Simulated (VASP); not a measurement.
# SrO in VASP: single point with PBEsol

Aim: the single point of SrO with PBEsol.

Everything below comes from runs of VASP 6.6.1. Logs are shortened: lines on timing, memory, paths and dates and some standing lists are left out, and cuts for length are marked.

## (1) The cell of the first run

The cell holds a slab with vacuum, 10 atoms: a = 3.649 Å, b = 5.160 Å, c = 25.297 Å, α = 90.00°, β = 90.00°, γ = 90.00°.

## (2) Single point, PBEsol

File INCAR:

```
SYSTEM = SrO
ALGO = Normal
DIPOL = 0.5 0.5 0.500
EDIFF = 1E-6
EFIELD = 0.05
ENCUT = 520
GGA = PS
IDIPOL = 3
ISIF = 2
ISMEAR = 0
LASPH = .TRUE.
LCHARG = .FALSE.
LDIPOL = .TRUE.
LREAL = .FALSE.
LWAVE = .FALSE.
NBANDS = 51
NELM = 100
PREC = Accurate
SIGMA = 0.01
```

File KPOINTS:

```
k-points
0
G
  8 6 1
  0 0 0
```

File POSCAR:

```
SrO
1.0
    3.6486709900      0.0000000000      0.0000000000
    0.0000000000      5.1600000000      0.0000000000
    0.0000000000      0.0000000000     25.2973419818
Sr O
5 5
Direct
    0.5000000000      0.5000000000      0.3615128791
    0.0000000000      0.0000000000      0.4264643980
    0.5000000000      0.5000000000      0.4999999995
    0.0000000000      0.0000000000      0.5735356030
    0.5000000000      0.5000000000      0.6384871198
    0.5000000000      0.0000000000      0.3649165741
    0.0000000000      0.5000000000      0.4248371372
    0.5000000000      0.0000000000      0.5000000005
    0.0000000000      0.5000000000      0.5751628622
    0.5000000000      0.0000000000      0.6350834264
```

Potentials or basis: VASP PAW PBE potentials, release 64 (Sr_sv, O).

The run is started by

```console
cat potpaw_PBE.64/Sr_sv/POTCAR potpaw_PBE.64/O/POTCAR > POTCAR
mpirun -np 1 vasp_std > vasp.out
```

OUTCAR:

```text
SYSTEM = SrO
   EDIFF = 1E-6
   ENCUT = 520
   GGA = PS
   ISIF = 2
   ISMEAR = 0
   LASPH = .TRUE.
   LREAL = .FALSE.
   NELM = 100
   PREC = Accurate

 ion  position               nearest neighbor table
   1  0.500  0.500  0.362-   7 2.43   7 2.43   6 2.58   6 2.58   3 3.50   2 3.56   2 3.56   2 3.56
                             2 3.56   3 5.06   3 5.06
   2  0.000  0.000  0.426-   6 2.40   6 2.40   7 2.58   7 2.58   8 2.61   8 2.61   1 3.56   1 3.56
                             1 3.56   1 3.56   3 3.67   3 3.67   3 3.67   3 3.67   4 3.72
   3  0.500  0.500  0.500-   8 2.58   8 2.58   7 2.64   7 2.64   9 2.64   9 2.64   5 3.50   1 3.50
                             2 3.67   2 3.67   2 3.67   2 3.67   4 3.67   4 3.67   4 3.67   4 3.67
   4  0.000  0.000  0.574-  10 2.40  10 2.40   9 2.58   9 2.58   8 2.61   8 2.61   5 3.56   5 3.56
                             5 3.56   5 3.56   3 3.67   3 3.67   3 3.67   3 3.67   2 3.72
   5  0.500  0.500  0.638-   9 2.43   9 2.43  10 2.58  10 2.58   3 3.50   4 3.56   4 3.56   4 3.56
                             4 3.56   3 5.06   3 5.06
   6  0.500  0.000  0.365-   2 2.40   2 2.40   1 2.58   1 2.58
   7  0.000  0.500  0.425-   1 2.43   1 2.43   2 2.58   2 2.58   3 2.64   3 2.64
   8  0.500  0.000  0.500-   3 2.58   3 2.58   4 2.61   2 2.61   2 2.61   4 2.61
   9  0.000  0.500  0.575-   5 2.43   5 2.43   4 2.58   4 2.58   3 2.64   3 2.64
  10  0.500  0.000  0.635-   4 2.40   4 2.40   5 2.58   5 2.58

  LATTYP: Found a simple orthorhombic cell.
 ALAT       =     3.6486709900
 B/A-ratio  =     1.4142135627
 C/A-ratio  =     6.9333031263

  Lattice vectors:

 A1 = (   3.6486709900,   0.0000000000,   0.0000000000)
 A2 = (   0.0000000000,   5.1600000000,   0.0000000000)
 A3 = (   0.0000000000,   0.0000000000,  25.2973419818)

Analysis of symmetry for initial positions (statically):
=====================================================================
 Subroutine PRICEL returns:
 Original cell was already a primitive cell.

 Routine SETGRP: Setting up the symmetry group for a
 simple orthorhombic supercell.

 Subroutine GETGRP returns: Found  8 space group operations
 (whereof  8 operations were pure point group operations)
 out of a pool of  8 trial point group operations.

The static configuration has the point symmetry D_2h.

Analysis of symmetry for dynamics (positions and initial velocities):
=====================================================================
 An external electric field (EFIELD) may reduce the allowed symmetry operations
 Subroutine PRICEL returns:
 Original cell was already a primitive cell.

 Routine SETGRP: Setting up the symmetry group for a
 simple orthorhombic supercell.

[... 133 lines left out ...]
   IMIX   =      4    mixing-type and parameters
     AMIX     =   0.40;   BMIX     =  1.00
     AMIX_MAG =   1.60;   BMIX_MAG =  1.00
  volume/ion in A,a.u.               =      47.63       321.41
  Fermi-wavevector in a.u.,A,eV,Ry     =   0.903272  1.706936 11.100990  0.815900
  Thomas-Fermi vector in A             =   2.026577
   LORBIT       =      0    0 simple, 1 ext, 2 COOP (PROOUT), +10 PAW based schemes
   GGA     = PS    functional components
   LHFCALC =     F    Hartree Fock is set to
   AEXX    =    0.0000 exact exchange contribution
   IVDW    =     0    specifies the selected vdW correction
   LEPSILON=     F    determine dielectric tensor
   LRPA    =     F    only Hartree local field effects (RPA)
 non-spin polarized calculation
 Gauss-broadening in eV      SIGMA  =   0.01
  energy-cutoff  :      520.00
  volume of cell :      476.28
 maximum number of plane-waves:     12889
 NGX is ok and might be reduce to    28
   NGX = 13   NGY = 19   NGZ = 95

 number of electron      80.0000011 magnetization

 dipolmoment           0.000000      0.000000      0.041384 electrons x Angstroem

 Free energy of the ion-electron system (eV)
  ---------------------------------------------------
  ext. energy  EPLUGINS =         0.00000000
  ---------------------------------------------------
  free energy    TOTEN  =       -60.17002521 eV

  energy without entropy =      -60.17002521  energy(sigma->0) =      -60.17002521

 E-fermi :  -1.1228     XC(G=0):  -4.2247

 val. band max:       -1.1712100620   @ k =   0.0000   0.0000   0.0000
 cond. band min:       0.4803250124   @ k =   0.0000   0.0000   0.0000
 fundamental gap:      1.6515350744
 Fermi energy:        -1.1227659843

 k-point     1 :       0.0000    0.0000    0.0000
  band No.  band energies     occupation
      1     -35.2787      2.00000
      2     -35.2041      2.00000
      3     -34.7167      2.00000
      4     -33.3961      2.00000
      5     -33.3442      2.00000
      6     -18.7699      2.00000
[... 1069 lines left out ...]
     50       4.5632      0.00000
     51       4.5968      0.00000

------------------------ aborting loop because EDIFF is reached ----------------------------------------

 vacuum level on the upper side and lower side of the slab       (xc-potential included)        -0.567         0.283

  FORCE on cell =-STRESS in cart. coord.  units (eV):
  Direction    XX          YY          ZZ          XY          YZ          ZX
  --------------------------------------------------------------------------------------
  -------------------------------------------------------------------------------------
  Total        3.6127027     -8.9732772      0.6080840      0.0000000      0.0000000      0.0000000
  in kB       12.1530003    -30.1857776      2.0455725      0.0000000      0.0000000      0.0000000
  external PRESSURE =      -5.3290683 kB  Pullay stress =       0.0000000 kB

 VOLUME and BASIS-vectors are now :
 -----------------------------------------------------------------------------
  energy-cutoff  :      520.00
  volume of cell :      476.28
      direct lattice vectors                 reciprocal lattice vectors
     3.648670990  0.000000000  0.000000000     0.274072396  0.000000000  0.000000000
     0.000000000  5.160000000  0.000000000     0.000000000  0.193798450  0.000000000
     0.000000000  0.000000000 25.297341982     0.000000000  0.000000000  0.039529845

 POSITION                                       TOTAL-FORCE (eV/Angst)
 -----------------------------------------------------------------------------------
      1.82434      2.58000      9.14531         0.000000      0.000000     -0.104625
      0.00000      0.00000     10.78842         0.000000      0.000000      0.008106
      1.82434      2.58000     12.64867         0.000000      0.000000     -0.031603
      0.00000      0.00000     14.50893         0.000000      0.000000     -0.062564
      1.82434      2.58000     16.15203         0.000000      0.000000      0.048599
      1.82434      0.00000      9.23142         0.000000      0.000000     -0.036380
      0.00000      2.58000     10.74725         0.000000      0.000000      0.058457
      1.82434      0.00000     12.64867         0.000000      0.000000      0.032346
      0.00000      2.58000     14.55009         0.000000      0.000000     -0.007116
      1.82434      0.00000     16.06592         0.000000      0.000000      0.094782
 -----------------------------------------------------------------------------------
    total drift:                                0.000000      0.000000      0.000029

  FREE ENERGIE OF THE ION-ELECTRON SYSTEM (eV)
  ---------------------------------------------------
  free  energy   TOTEN  =       -60.1700252112 eV

  energy  without entropy=      -60.1700252112  energy(sigma->0) =      -60.17002521

 vacuum level on the upper side and lower side of the slab         1.371         2.213
```

Wall time 19 min (1 thread of Intel Xeon Platinum 8259CL at 2.50GHz (Skylake/Cascade Lake), shared host); peak memory 0.74 GiB.

What came out:

| Item | Value |
| --- | --- |
| Free energy | -60.1700 eV |
| Largest force | 0.105 eV/Å |
| Band gap on the k mesh | 1.65 eV |

Forces in eV/Å, atoms in the order of the input:
```
Sr   0.000  0.000 -0.105
Sr   0.000  0.000  0.008
Sr   0.000  0.000 -0.032
Sr   0.000  0.000 -0.063
Sr   0.000  0.000  0.049
O    0.000  0.000 -0.036
O    0.000  0.000  0.058
O    0.000  0.000  0.032
O    0.000  0.000 -0.007
O    0.000  0.000  0.095
```

Caveat: the PAW data sets were made with another functional, which shifts forces and pressure a little.
